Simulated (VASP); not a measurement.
# Be3PbO (Pm-3m) in VASP: notebook, part 2 of 2

VASP 6.6.1. Earlier steps stand in the parts before.

## (3) Relaxation of cell and atoms, PBEsol

This run uses another cell than the first one, of 14.19 Å³/atom, 1.231 times its volume.

INCAR

```
SYSTEM = Be3PbO
PREC = Accurate ; ENCUT = 600
EDIFF = 1E-7 ; ISMEAR = -1
SIGMA = 0.05 ; LREAL = .FALSE.
LASPH = .TRUE. ; NELM = 80
ALGO = Normal ; ISIF = 3
LWAVE = .FALSE. ; LCHARG = .FALSE.
GGA = PS ; IBRION = 2
NSW = 60 ; EDIFFG = -0.02
```

KPOINTS

```
Automatic mesh
0
G
  5 5 5
  0 0 0
```

POSCAR

```
Be3PbO
1.0
    4.1400000000      0.0000000000      0.0000000000
    0.0000000000      4.1400000000      0.0000000000
    0.0000000000      0.0000000000      4.1400000000
Pb O Be
1 1 3
Direct
    0.0000000000      0.0000000000      0.0000000000
    0.5000000000      0.5000000000      0.5000000000
    0.5000000000      0.5000000000      0.0000000000
    0.0000000000      0.5000000000      0.5000000000
    0.5000000000      0.0000000000      0.5000000000
```

Potentials or basis: VASP PAW PBE potentials, release 64 (Pb_d, O, Be).

Run with:

```sh
> cat potpaw_PBE.64/Pb_d/POTCAR potpaw_PBE.64/O/POTCAR potpaw_PBE.64/Be/POTCAR > POTCAR
> mpirun -np 1 vasp_std > vasp.out
```

OUTCAR:

```text
SYSTEM = Be3PbO
   PREC = Accurate
   ENCUT = 600
   EDIFF = 1E-7
   ISMEAR = -1
   LREAL = .FALSE.
   LASPH = .TRUE.
   NELM = 80
   ISIF = 3
   GGA = PS
   IBRION = 2
   NSW = 60
   EDIFFG = -0.02

 ion  position               nearest neighbor table
   1  0.000  0.000  0.000-   3 2.93   4 2.93   5 2.93   4 2.93   5 2.93   3 2.93   4 2.93   4 2.93
                             3 2.93   5 2.93   5 2.93   3 2.93
   2  0.500  0.500  0.500-   3 2.07   4 2.07   5 2.07   3 2.07   5 2.07   4 2.07
   3  0.500  0.500  0.000-   2 2.07   2 2.07   1 2.93   1 2.93   1 2.93   1 2.93
   4  0.000  0.500  0.500-   2 2.07   2 2.07   1 2.93   1 2.93   1 2.93   1 2.93
   5  0.500  0.000  0.500-   2 2.07   2 2.07   1 2.93   1 2.93   1 2.93   1 2.93

  LATTYP: Found a simple cubic cell.
 ALAT       =     4.1400000000

  Lattice vectors:
[... 178 lines left out ...]
  -------------------------------------------------------------------------------------
  Total       -7.1336712     -7.1336712     -7.1336712      0.0000000     -0.0000000     -0.0000000
  in kB     -161.0729622   -161.0729622   -161.0729622      0.0000000     -0.0000000     -0.0000000
  external PRESSURE =    -161.0729622 kB  Pullay stress =       0.0000000 kB
[... 65 lines left out ...]
--------------------------------------- Ionic step        3  -------------------------------------------

 number of electron      25.9999998 magnetization

 Free energy of the ion-electron system (eV)
  ---------------------------------------------------
  ext. energy  EPLUGINS =         0.00000000
  ---------------------------------------------------
  free energy    TOTEN  =       -21.55384284 eV

  energy without entropy =      -21.54829019  energy(sigma->0) =      -21.55106652

 E-fermi :   8.9698     XC(G=0): -11.1313

 val. band max:        8.8430521146   @ k =   0.4000   0.4000   0.0000
 cond. band min:       9.1331285851   @ k =   0.4000   0.4000   0.2000
 fundamental gap:      0.2900764705
 Fermi energy:         8.9697503469

 k-point     1 :       0.0000    0.0000    0.0000
  band No.  band energies     occupation
      1     -12.3530      2.00000
      2      -8.3508      2.00000
      3      -8.3508      2.00000
      4      -8.2158      2.00000
      5      -8.2158      2.00000
      6      -8.2158      2.00000
[... 221 lines left out ...]
  FREE ENERGIE OF THE ION-ELECTRON SYSTEM (eV)
  ---------------------------------------------------
  free  energy   TOTEN  =       -21.5538428439 eV

  energy  without entropy=      -21.5482901865  energy(sigma->0) =      -21.55106652

 reached required accuracy - stopping structural energy minimisation
```

OSZICAR:

```text
N       E                     dE             d eps       ncg     rms          rms(c)
DAV:   1     0.211481669541E+03    0.21148E+03   -0.13474E+04   340   0.170E+03
DAV:   2     0.179010732178E+01   -0.20969E+03   -0.20557E+03   358   0.392E+02
DAV:   3    -0.210433345372E+02   -0.22833E+02   -0.22589E+02   453   0.132E+02
[... 33 lines left out ...]
DAV:   6    -0.215538413940E+02   -0.34814E-06   -0.12269E-04   430   0.810E-02    0.158E-02
DAV:   7    -0.215538421199E+02   -0.72594E-06   -0.20316E-05   397   0.386E-02    0.416E-03
DAV:   8    -0.215538429848E+02   -0.86487E-06   -0.62524E-06   377   0.194E-02    0.241E-03
DAV:   9    -0.215538428534E+02    0.13141E-06   -0.49339E-07   383   0.526E-03    0.602E-04
DAV:  10    -0.215538428439E+02    0.94187E-08   -0.11190E-07   213   0.277E-03
   3 F= -.21553843E+02 E0= -.21551067E+02  d E =-.894086E+00
```

CONTCAR:

```text
Be3PbO
   1.00000000000000
     3.8387604559943638    0.0000000000000000   -0.0000000000000000
     0.0000000000000000    3.8387604559943633   -0.0000000000000000
     0.0000000000000000   -0.0000000000000000    3.8387604559943638
  Pb              O               Be
     1     1     3
Direct
     0.0000000000000000    0.0000000000000000    0.0000000000000000
     0.5000000000000000    0.5000000000000000    0.5000000000000000
     0.5000000000000000    0.5000000000000000    0.0000000000000000
     0.0000000000000000    0.5000000000000000    0.5000000000000000
     0.5000000000000000    0.0000000000000000    0.5000000000000000

  0.00000000E+00  0.00000000E+00  0.00000000E+00
  0.00000000E+00  0.00000000E+00  0.00000000E+00
  0.00000000E+00  0.00000000E+00  0.00000000E+00
  0.00000000E+00  0.00000000E+00  0.00000000E+00
  0.00000000E+00  0.00000000E+00  0.00000000E+00
```

It took 30 s on 1 thread of Intel Xeon 6975P-C (Granite Rapids), shared host; peak memory 0.21 GiB.

What came out:

```
Free energy                            : -21.5538 eV
Relaxed volume                         : 11.31 Å³/atom
Relaxed cell                           : a = 3.839 Å, b = 3.839 Å, c = 3.839 Å, α = 90.00°, β = 90.00°, γ = 90.00°
Space group after relaxing (to 0.05 Å) : Pm-3m (No. 221)
Energy gained by relaxing              : 178.8 meV/atom
Ionic steps                            : 3
Pressure after relaxing                : -0.1 GPa
Band gap on the k mesh                 : 0.29 eV, indirect (least direct gap 0.58 eV)
```

Step by step:
```csv
step,energy change (eV),largest force (eV/Å),pressure (GPa),volume (Å³)
1,0.0000,0.0000,-16.11,70.96
2,-0.8903,0.0000,-1.53,57.29
3,-0.8941,0.0000,-0.11,56.57
```

Final structure:
```xyz
5
Lattice="3.8388 0.0000 0.0000 0.0000 3.8388 0.0000 0.0000 0.0000 3.8388" Properties=species:S:1:pos:R:3 pbc="T T T"
Pb    0.0000    0.0000    0.0000
O     1.9194    1.9194    1.9194
Be    1.9194    1.9194    0.0000
Be    0.0000    1.9194    1.9194
Be    1.9194    0.0000    1.9194
```

Caveat: the volume moved by over 15 % at a fixed basis, so the end points are rough; the PAW data sets were made with another functional, which shifts forces and pressure a little; spin-orbit coupling is left out, which moves the levels of the heavy elements. A k mesh can miss the band edges.
